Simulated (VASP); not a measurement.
Here is the system:

```
MoN
1.0
    2.86257     0.00000     0.00000
   -1.43128     2.47906     0.00000
    0.00000     0.00000    11.45063
Mo N
4 4
Direct
  0.00000   0.00000   0.25000
  0.00000   0.00000   0.75000
  0.00000   0.00000   0.50000
  0.00000   0.00000   0.00000
  0.33333   0.66667   0.36985
  0.66667   0.33333   0.63015
  0.66667   0.33333   0.86985
  0.33333   0.66667   0.13015
```

Method: LDA (Ceperley-Alder, Perdew-Zunger), VASP's LDA PAW potentials (set 64) (plane waves; VASP 6.6.1). Settings: 400 eV cut-off, 9×9×2 Γ-centred mesh, Fermi-Dirac smearing of 0.10 eV, potentials Mo_sv N.

At this cut-off the stress carries a Pulay error, which pulls relaxed volumes low.

Task: Give the stress tensor in GPa (positive for a compressed cell).

Result: 
```
-19.64    0.00    0.00
  0.00  -19.64    0.00
  0.00    0.00  -23.20
```
The pressure is its mean diagonal, -20.83 GPa.

The structure comes from a computed database's MoN entry; how it stands against other phases isn't given here. The cell was not relaxed at this level.
